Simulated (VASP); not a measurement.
Computed with PBE GGA, VASP's PBE PAW potentials (set 64) (plane waves; VASP).

Input for VASP

INCAR:
```
EDIFF=1E-5   ! SCF stop (eV)
NSW=60
ISMEAR=0
NUPDOWN=1
ISYM=0
NELMIN=4
ENCUT=400
LORBIT=10
EDIFFG=-0.03   ! ionic stop
NELECT=255.0
ISPIN=2
IBRION=2
LCHARG=.FALSE.
NELM=100   ! most electronic steps
MAGMOM=64*0.0156
LWAVE=.FALSE.
LASPH=.TRUE.   ! aspherical one-centre terms
ALGO=Fast   ! Davidson, then RMM-DIIS
LREAL=Auto
ISIF=2   ! forces and stress, cell fixed
PREC=Normal
GGA=PE
SIGMA=0.05
SYSTEM=B32N31O
```

### KPOINTS
```
Automatic mesh
0
Gamma
1 1 1
0 0 0
```

**POSCAR**
```
B32N31O
1.0
  7.2488848260   0.0000000000   0.0000000000
  0.0000000000   7.2488848260   0.0000000000
  0.0000000000   0.0000000000   7.2488848260
B N O
32 31 1
Direct
  0.5000000000   0.0000000000   0.0000000000
  0.7460330000   0.2559820000   0.0030820000
  0.7465710000   0.9974420000   0.2456820000
  0.0000000000   0.0000000000   0.0000000000
  0.2500000000   0.2500000000   0.0000000000
  0.4986480000   0.4979940000   0.0043450000
  0.7500000000   0.7500000000   0.0000000000
  0.2500000000   0.0000000000   0.2500000000
  0.4932010000   0.2554560000   0.2479830000
  0.7492730000   0.5056490000   0.2519680000
  0.4961970000   0.9951840000   0.4993580000
  0.7503720000   0.2464720000   0.4934780000
  0.7500000000   0.0000000000   0.7500000000
  0.0000000000   0.5000000000   0.0000000000
  0.2500000000   0.7500000000   0.0000000000
  0.0000000000   0.2500000000   0.2500000000
  0.2434570000   0.5064320000   0.2561950000
  0.5042130000   0.7484360000   0.2529230000
  0.0000000000   0.0000000000   0.5000000000
  0.2495450000   0.2448800000   0.5005840000
  0.4942620000   0.5012110000   0.5031400000
  0.7523070000   0.7452940000   0.5036520000
  0.2500000000   0.0000000000   0.7500000000
  0.5018830000   0.2464450000   0.7538400000
  0.7564690000   0.5037640000   0.7477420000
  0.0000000000   0.7500000000   0.2500000000
  0.0000000000   0.5000000000   0.5000000000
  0.2500000000   0.7500000000   0.5000000000
  0.0000000000   0.2500000000   0.7500000000
  0.2500000000   0.5000000000   0.7500000000
  0.5000000000   0.7500000000   0.7500000000
  0.0000000000   0.7500000000   0.7500000000
  0.6226710000   0.1189140000   0.1234270000
  0.8687330000   0.3794440000   0.1262710000
  0.8729300000   0.1216420000   0.3682380000
  0.1250000000   0.1250000000   0.1250000000
  0.3778830000   0.3812710000   0.1264100000
  0.6222010000   0.6256170000   0.1314050000
  0.8750000000   0.8750000000   0.1250000000
  0.3723030000   0.1200050000   0.3815710000
  0.8714010000   0.6274390000   0.3740210000
  0.6294520000   0.1269080000   0.6318760000
  0.8776370000   0.3721840000   0.6287340000
  0.8750000000   0.1250000000   0.8750000000
  0.1250000000   0.6250000000   0.1250000000
  0.3750000000   0.8750000000   0.1250000000
  0.1250000000   0.3750000000   0.3750000000
  0.3802110000   0.6277880000   0.3705000000
  0.6250000000   0.8750000000   0.3750000000
  0.1250000000   0.1250000000   0.6250000000
  0.3705920000   0.3737590000   0.6271120000
  0.6187480000   0.6244160000   0.6196630000
  0.8750000000   0.8750000000   0.6250000000
  0.3750000000   0.1250000000   0.8750000000
  0.6250000000   0.3750000000   0.8750000000
  0.8750000000   0.6250000000   0.8750000000
  0.1250000000   0.8750000000   0.3750000000
  0.1250000000   0.6250000000   0.6250000000
  0.3750000000   0.8750000000   0.6250000000
  0.1250000000   0.3750000000   0.8750000000
  0.3750000000   0.6250000000   0.8750000000
  0.6250000000   0.8750000000   0.8750000000
  0.1250000000   0.8750000000   0.8750000000
  0.6309060000   0.3736240000   0.3745640000
```

POTCAR, in this order: B N O (PBE.64 set). Program: vasp_gam.

The resulting files:

OSZICAR:
```
...
DAV:   1    -0.567093393734E+03    0.12150E+01   -0.65826E+02   672   0.729E+01    0.880E+00
RMM:   2    -0.567879736578E+03   -0.78634E+00   -0.16707E+01   640   0.113E+01    0.319E+00
RMM:   3    -0.567827231204E+03    0.52505E-01   -0.20818E+00   640   0.393E+00    0.265E+00
RMM:   4    -0.567808550232E+03    0.18681E-01   -0.41866E-01   646   0.156E+00    0.127E+00
RMM:   5    -0.567809357208E+03   -0.80698E-03   -0.66983E-02   641   0.691E-01    0.366E-01
RMM:   6    -0.567811147997E+03   -0.17908E-02   -0.17371E-02   650   0.304E-01    0.144E-01
RMM:   7    -0.567811409707E+03   -0.26171E-03   -0.30773E-03   646   0.133E-01    0.677E-02
RMM:   8    -0.567811484259E+03   -0.74552E-04   -0.91399E-04   667   0.599E-02    0.404E-02
RMM:   9    -0.567811484683E+03   -0.42438E-06   -0.12034E-04   607   0.256E-02    0.162E-02
RMM:  10    -0.567811490385E+03   -0.57018E-05   -0.45062E-05   471   0.143E-02
   2 F= -.56781149E+03 E0= -.56780498E+03  d E =0.496940E+00  mag=     1.0000
       N       E                     dE             d eps       ncg     rms          rms(c)
DAV:   1    -0.569427016114E+03   -0.16155E+01   -0.19593E+02   648   0.398E+01    0.363E+00
RMM:   2    -0.569583668519E+03   -0.15665E+00   -0.43189E+00   640   0.564E+00    0.169E+00
RMM:   3    -0.569567317450E+03    0.16351E-01   -0.59493E-01   641   0.202E+00    0.117E+00
RMM:   4    -0.569563898572E+03    0.34189E-02   -0.10810E-01   645   0.795E-01    0.529E-01
RMM:   5    -0.569564133837E+03   -0.23526E-03   -0.14662E-02   641   0.336E-01    0.186E-01
RMM:   6    -0.569564676522E+03   -0.54269E-03   -0.37281E-03   647   0.144E-01    0.679E-02
RMM:   7    -0.569564745587E+03   -0.69065E-04   -0.65723E-04   651   0.586E-02    0.376E-02
RMM:   8    -0.569564754627E+03   -0.90399E-05   -0.17103E-04   634   0.268E-02    0.180E-02
RMM:   9    -0.569564757822E+03   -0.31942E-05   -0.30433E-05   443   0.118E-02
   3 F= -.56956476E+03 E0= -.56955341E+03  d E =-.125633E+01  mag=     1.0000
       N       E                     dE             d eps       ncg     rms          rms(c)
DAV:   1    -0.569599690990E+03   -0.34936E-01   -0.51597E+01   688   0.206E+01    0.178E+00
RMM:   2    -0.569661038962E+03   -0.61348E-01   -0.10373E+00   640   0.284E+00    0.878E-01
RMM:   3    -0.569657818047E+03    0.32209E-02   -0.13363E-01   643   0.989E-01    0.508E-01
RMM:   4    -0.569656991720E+03    0.82633E-03   -0.27645E-02   645   0.401E-01    0.240E-01
RMM:   5    -0.569657522057E+03   -0.53034E-03   -0.36840E-03   641   0.171E-01    0.110E-01
RMM:   6    -0.569657601614E+03   -0.79557E-04   -0.10423E-03   653   0.730E-02    0.298E-02
RMM:   7    -0.569657633455E+03   -0.31841E-04   -0.21378E-04   646   0.307E-02    0.159E-02
RMM:   8    -0.569657635362E+03   -0.19067E-05   -0.26681E-05   426   0.113E-02
   4 F= -.56965764E+03 E0= -.56965740E+03  d E =-.928775E-01  mag=     1.0000
       N       E                     dE             d eps       ncg     rms          rms(c)
DAV:   1    -0.569712313697E+03   -0.54680E-01   -0.75498E+00   704   0.790E+00    0.622E-01
RMM:   2    -0.569721064561E+03   -0.87509E-02   -0.14851E-01   640   0.107E+00    0.323E-01
RMM:   3    -0.569720582169E+03    0.48239E-03   -0.19093E-02   642   0.373E-01    0.174E-01
RMM:   4    -0.569720560396E+03    0.21773E-04   -0.39758E-03   646   0.147E-01    0.704E-02
RMM:   5    -0.569720595434E+03   -0.35038E-04   -0.46154E-04   642   0.588E-02    0.345E-02
RMM:   6    -0.569720607831E+03   -0.12397E-04   -0.13643E-04   623   0.256E-02    0.113E-02
RMM:   7    -0.569720611140E+03   -0.33091E-05   -0.22172E-05   427   0.101E-02
   5 F= -.56972061E+03 E0= -.56971905E+03  d E =-.155853E+00  mag=     1.0000
       N       E                     dE             d eps       ncg     rms          rms(c)
DAV:   1    -0.569738170689E+03   -0.17563E-01   -0.10879E+01   688   0.947E+00    0.699E-01
RMM:   2    -0.569750907915E+03   -0.12737E-01   -0.18372E-01   640   0.120E+00    0.377E-01
RMM:   3    -0.569750901493E+03    0.64218E-05   -0.24231E-02   645   0.420E-01    0.202E-01
RMM:   4    -0.569750764483E+03    0.13701E-03   -0.48903E-03   642   0.168E-01    0.757E-02
RMM:   5    -0.569750868876E+03   -0.10439E-03   -0.86630E-04   665   0.702E-02    0.366E-02
RMM:   6    -0.569750882498E+03   -0.13622E-04   -0.16855E-04   633   0.279E-02    0.149E-02
RMM:   7    -0.569750887088E+03   -0.45899E-05   -0.29908E-05   438   0.117E-02
   6 F= -.56975089E+03 E0= -.56975088E+03  d E =-.302759E-01  mag=     1.0000
       N       E                     dE             d eps       ncg     rms          rms(c)
DAV:   1    -0.569754286037E+03   -0.34035E-02   -0.70418E-01   736   0.241E+00    0.171E-01
RMM:   2    -0.569755110983E+03   -0.82495E-03   -0.11890E-02   640   0.305E-01    0.925E-02
RMM:   3    -0.569755112896E+03   -0.19135E-05   -0.15585E-03   645   0.106E-01    0.500E-02
RMM:   4    -0.569755104997E+03    0.78996E-05   -0.31319E-04   645   0.419E-02    0.174E-02
RMM:   5    -0.569755110589E+03   -0.55925E-05   -0.55689E-05   489   0.171E-02
   7 F= -.56975511E+03 E0= -.56975506E+03  d E =-.344994E-01  mag=     1.0000
       N       E                     dE             d eps       ncg     rms          rms(c)
DAV:   1    -0.569760529752E+03   -0.54248E-02   -0.19733E+00   704   0.403E+00    0.303E-01
RMM:   2    -0.569762647554E+03   -0.21178E-02   -0.32283E-02   640   0.505E-01    0.161E-01
RMM:   3    -0.569762663619E+03   -0.16066E-04   -0.46889E-03   646   0.180E-01    0.854E-02
RMM:   4    -0.569762659945E+03    0.36741E-05   -0.93318E-04   651   0.709E-02    0.335E-02
RMM:   5    -0.569762674727E+03   -0.14782E-04   -0.15570E-04   620   0.293E-02    0.158E-02
RMM:   6    -0.569762677466E+03   -0.27395E-05   -0.26040E-05   426   0.116E-02
   8 F= -.56976268E+03 E0= -.56976252E+03  d E =-.756688E-02  mag=     1.0000
       N       E                     dE             d eps       ncg     rms          rms(c)
DAV:   1    -0.569762930304E+03   -0.25558E-03   -0.56486E-02   736   0.682E-01    0.516E-02
RMM:   2    -0.569762988741E+03   -0.58437E-04   -0.91836E-04   640   0.851E-02    0.278E-02
RMM:   3    -0.569762988249E+03    0.49205E-06   -0.13225E-04   646   0.303E-02    0.146E-02
RMM:   4    -0.569762987800E+03    0.44862E-06   -0.26123E-05   426   0.121E-02
   9 F= -.56976299E+03 E0= -.56976286E+03  d E =-.787721E-02  mag=     1.0000
       N       E                     dE             d eps       ncg     rms          rms(c)
DAV:   1    -0.569764725382E+03   -0.17371E-02   -0.43000E-01   720   0.189E+00    0.125E-01
RMM:   2    -0.569765130431E+03   -0.40505E-03   -0.64494E-03   640   0.225E-01    0.673E-02
RMM:   3    -0.569765149410E+03   -0.18978E-04   -0.10010E-03   646   0.808E-02    0.367E-02
RMM:   4    -0.569765154464E+03   -0.50543E-05   -0.20060E-04   657   0.316E-02    0.139E-02
RMM:   5    -0.569765156778E+03   -0.23135E-05   -0.27241E-05   432   0.125E-02
  10 F= -.56976516E+03 E0= -.56976498E+03  d E =-.216898E-02  mag=     1.0000
       N       E                     dE             d eps       ncg     rms          rms(c)
DAV:   1    -0.569765157288E+03   -0.28238E-05   -0.67922E-05   672   0.240E-02    0.292E-03
RMM:   2    -0.569765157351E+03   -0.63012E-07   -0.12135E-06   369   0.321E-03    0.186E-03
RMM:   3    -0.569765157343E+03    0.82528E-08   -0.24445E-09   109   0.102E-03    0.106E-03
RMM:   4    -0.569765157325E+03    0.17513E-07   -0.22891E-09   106   0.120E-03
  11 F= -.56976516E+03 E0= -.56976498E+03  d E =-.216952E-02  mag=     1.0000
       N       E                     dE             d eps       ncg     rms          rms(c)
DAV:   1    -0.569765524177E+03   -0.36683E-03   -0.13349E-01   672   0.105E+00    0.756E-02
RMM:   2    -0.569765660742E+03   -0.13657E-03   -0.20870E-03   640   0.128E-01    0.407E-02
RMM:   3    -0.569765662633E+03   -0.18907E-05   -0.32255E-04   645   0.463E-02    0.202E-02
RMM:   4    -0.569765664850E+03   -0.22168E-05   -0.65205E-05   522   0.182E-02
  12 F= -.56976566E+03 E0= -.56976555E+03  d E =-.507525E-03  mag=     1.0000
```

### OUTCAR
```
------------------------ aborting loop because EDIFF is reached ----------------------------------------
  FORCE on cell =-STRESS in cart. coord.  units (eV):
  Direction    XX          YY          ZZ          XY          YZ          ZX
  --------------------------------------------------------------------------------------
  Total      -35.0033507    -34.9799167    -35.0164701      1.4757631      1.4994969     -1.4976782
  in kB     -147.2334889   -147.1349191   -147.2886725      6.2074559      6.3072865     -6.2996366
  external PRESSURE =    -147.2190268 kB  Pullay stress =       0.0000000 kB
  volume of cell :      380.90
      direct lattice vectors                 reciprocal lattice vectors
     7.248884826  0.000000000  0.000000000     0.137952254  0.000000000  0.000000000
     0.000000000  7.248884826  0.000000000     0.000000000  0.137952254  0.000000000
     0.000000000  0.000000000  7.248884826     0.000000000  0.000000000  0.137952254
  FREE ENERGIE OF THE ION-ELECTRON SYSTEM (eV)
  ---------------------------------------------------
  free  energy   TOTEN  =      -569.7656648499 eV

  energy  without entropy=     -569.7654268588  energy(sigma->0) =     -569.76554585

 total charge

# of ion       s       p       d       tot
------------------------------------------
    1        0.668   1.336   0.000   2.004
    2        0.669   1.340   0.000   2.009
    3        0.669   1.340   0.000   2.009
    4        0.669   1.341   0.000   2.010
    5        0.668   1.337   0.000   2.005
    6        0.669   1.340   0.000   2.008
    7        0.668   1.337   0.000   2.005
    8        0.668   1.336   0.000   2.004
    9        0.673   1.302   0.000   1.975
   10        0.674   1.302   0.000   1.975
   11        0.669   1.340   0.000   2.009
   12        0.674   1.302   0.000   1.976
   13        0.668   1.338   0.000   2.006
   14        0.668   1.336   0.000   2.004
   15        0.669   1.340   0.000   2.009
   16        0.669   1.341   0.000   2.009
   17        0.669   1.340   0.000   2.009
   18        0.669   1.340   0.000   2.009
   19        0.668   1.338   0.000   2.006
   20        0.669   1.340   0.000   2.009
   21        0.673   1.302   0.000   1.975
   22        0.669   1.340   0.000   2.009
   23        0.669   1.342   0.000   2.011
   24        0.669   1.341   0.000   2.010
   25        0.669   1.341   0.000   2.010
   26        0.668   1.336   0.000   2.004
   27        0.669   1.341   0.000   2.010
   28        0.668   1.337   0.000   2.005
   29        0.668   1.338   0.000   2.006
   30        0.668   1.336   0.000   2.004
   31        0.668   1.336   0.000   2.004
   32        0.669   1.341   0.000   2.010
   33        1.223   2.701   0.000   3.924
   34        1.223   2.701   0.000   3.924
   35        1.222   2.704   0.000   3.926
   36        1.222   2.699   0.000   3.921
   37        1.222   2.705   0.000   3.927
   38        1.222   2.705   0.000   3.928
   39        1.222   2.699   0.000   3.921
   40        1.223   2.701   0.000   3.924
   41        1.223   2.701   0.000   3.924
   42        1.222   2.704   0.000   3.927
   43        1.222   2.704   0.000   3.926
   44        1.222   2.699   0.000   3.921
   45        1.222   2.700   0.000   3.922
   46        1.222   2.700   0.000   3.922
   47        1.223   2.702   0.000   3.924
   48        1.222   2.705   0.000   3.927
   49        1.223   2.702   0.000   3.925
   50        1.222   2.699   0.000   3.921
   51        1.223   2.701   0.000   3.924
   52        1.223   2.701   0.000   3.924
   53        1.222   2.699   0.000   3.921
   54        1.222   2.700   0.000   3.922
   55        1.223   2.702   0.000   3.925
   56        1.222   2.699   0.000   3.921
   57        1.221   2.702   0.000   3.924
   58        1.222   2.699   0.000   3.921
   59        1.222   2.699   0.000   3.921
   60        1.221   2.702   0.000   3.924
   61        1.222   2.700   0.000   3.922
   62        1.221   2.702   0.000   3.924
   63        1.222   2.698   0.000   3.920
   64        1.568   3.604   0.000   5.172
--------------------------------------------------
tot         60.867 130.037   0.000 190.905

 magnetization (x)

# of ion       s       p       d       tot
------------------------------------------
    1       -0.001   0.001   0.000   0.001
    2       -0.001   0.002   0.000   0.001
    3       -0.001   0.001   0.000   0.000
    4       -0.001   0.001   0.000   0.001
    5       -0.001   0.001   0.000   0.000
    6       -0.001   0.002   0.000   0.001
    7       -0.001   0.001   0.000   0.000
    8       -0.001   0.001   0.000   0.001
    9       -0.001   0.001   0.000   0.001
   10       -0.001   0.001   0.000   0.001
   11       -0.001   0.001   0.000   0.000
   12       -0.000  -0.002   0.000  -0.002
   13       -0.001  -0.000   0.000  -0.001
   14       -0.001   0.001   0.000   0.001
   15       -0.001   0.002   0.000   0.001
   16       -0.001   0.001   0.000   0.000
   17       -0.001   0.002   0.000   0.001
...
```
(Selected blocks of OUTCAR.)

CONTCAR:
```
B32N31O
   1.00000000000000
     7.2488848260000003    0.0000000000000000    0.0000000000000000
     0.0000000000000000    7.2488848260000003    0.0000000000000000
     0.0000000000000000    0.0000000000000000    7.2488848260000003
  B               N               O
    32    31     1
Direct
     0.4995386922493603    0.9987834089354558    0.0002930383348075
     0.7500629835924100    0.2494470439598291    0.0003911974033515
     0.7500528940672730    0.9988769806286174    0.2511182204366419
     0.0002901274218701    0.9993457587758813    0.0008581968957501
     0.2494726645660587    0.2488795555521815    0.0001884055036679
     0.5003422723276467    0.4992346095037229    0.0003568730199590
     0.7506840159242452    0.7501529930318764    0.0002050713789588
     0.2495114640916318    0.9987677147511528    0.2503391453160724
     0.4936185094859307    0.2436358393038994    0.2445004903464688
     0.7558897468883471    0.5059647462711039    0.2444012586814309
     0.5003814510862723    0.9988910646249793    0.5008681963361752
     0.7560398516545481    0.2434357470095132    0.5068677588325508
     0.7506320449210377    0.9987559911224602    0.7515180557463808
     0.0008023392431662    0.4999839398462894    0.0002774276678353
     0.2501791829163158    0.7494491616891231    0.0009562870969973
     0.0006096378246960    0.2495157095456341    0.2511225164127152
     0.2495284787880299    0.4992230212889017    0.2511030673883028
     0.5003280041774462    0.7500448005133459    0.2510801610942289
     0.0007807391739450    0.9987791047765776    0.5013693188670839
     0.2495723711166528    0.2494638911246825    0.5009292579969858
     0.4936153793332756    0.5057847951434959    0.5067013960847634
     0.7500466578732490    0.7499416879775928    0.5008419765799264
     0.2501460863677905    0.9992749741185926    0.7510228786203680
     0.5003702676396946    0.2494490580570505    0.7514576771554662
     0.7500430966236702    0.4991834861170691    0.7514433561364818
     0.0008141757562304    0.7500622078697536    0.2502877956628529
     0.0006613826515375    0.4991666279534644    0.5008454766693493
     0.2495008606004240    0.7500734705802361    0.5014206880775396
     0.0007716494612204    0.2489146206319816    0.7515300337772981
     0.2495368060146707    0.5000121019268031    0.7516542546956116
     0.4995485403987456    0.7500258933437011    0.7516303577578927
     0.0002927216121102    0.7494121659961274    0.7510321119258230
     0.6237533313479824    0.1264087759294083    0.1255498857863594
     0.8732045319447213    0.3758200083666421    0.1255591462428090
     0.8734982048617801    0.1260741959920591    0.3750011246697997
     0.1237764019455408    0.1257185327904274    0.1248773426976519
     0.3748080145399792    0.3751808286634822    0.1256452750203201
     0.6244201172746578    0.6247542648445856    0.1256226931005469
     0.8739139421010665    0.8758297128291704    0.1248527610216314
     0.3747064744380738    0.1263339523338009    0.3746197254366152
     0.8732393381429568    0.6248050979129238    0.3745887745043796
     0.6242690175692038    0.1260424028528573    0.6242621310683496
     0.8734978652889284    0.3752651783576345    0.6242572007068306
     0.8738512943600480    0.1257156860299986    0.8750818394755333
     0.1241923983062202    0.6254429758014409    0.1249087940106809
     0.3741514591842546    0.8753777280063729    0.1249426595493124
     0.1239277643928914    0.3756447980264476    0.3747339339667644
     0.3748761262708275    0.6246810209852703    0.3751572813112501
     0.6239424183429317    0.8755735005138314    0.3746749412112070
     0.1243247688644596    0.1256637210021657    0.6246540732291270
     0.3747561701143562    0.3757235172524956    0.6240605323770784
     0.6237856245753840    0.6247374124927745    0.6240046571127398
     0.8739033288232809    0.8752088040825444    0.6246074221891440
     0.3741635878630089    0.1256660802399910    0.8745392565590211
     0.6239740603037547    0.3756259487398081    0.8747171144678711
     0.8739200841519559    0.6254355171997767    0.8745269940615430
     0.1241241530043932    0.8754470621341141    0.3748748026656573
     0.1238167491694743    0.6253976230258981    0.6246794950040452
     0.3741351280734097    0.8757679296587982    0.6246743981367778
     0.1240994489505811    0.3754770776619414    0.8748390842942927
     0.3741603518594567    0.6254277945965170    0.8750392692168056
     0.6241321143496411    0.8754903716269206    0.8748753529552832
     0.1239787119425938    0.8756627067086806    0.8746871932268208
     0.6241309217926808    0.3753196013701099    0.3750368968240232
```

At this cut-off the stress carries a Pulay error, which pulls relaxed volumes low. The cell is charged, with a uniform compensating background, so its total energy and its large negative pressure also hold a spurious part from the charge and aren't those of an isolated defect. The supercell is sampled at Γ alone, which is coarse: total energies, pressure and levels can be off, energies of defects by several tenths of an eV.

The cell is a supercell with a defect, built from BN (zinc blende): O_N, charge +2. The unpaired spin is spread thinly over all the nitrogen atoms (about 0.02 to 0.03 μB each), so the second missing electron is a hole in the valence band: this is in effect O_N at charge +1 with a delocalised hole, not a +2 state bound to the defect.
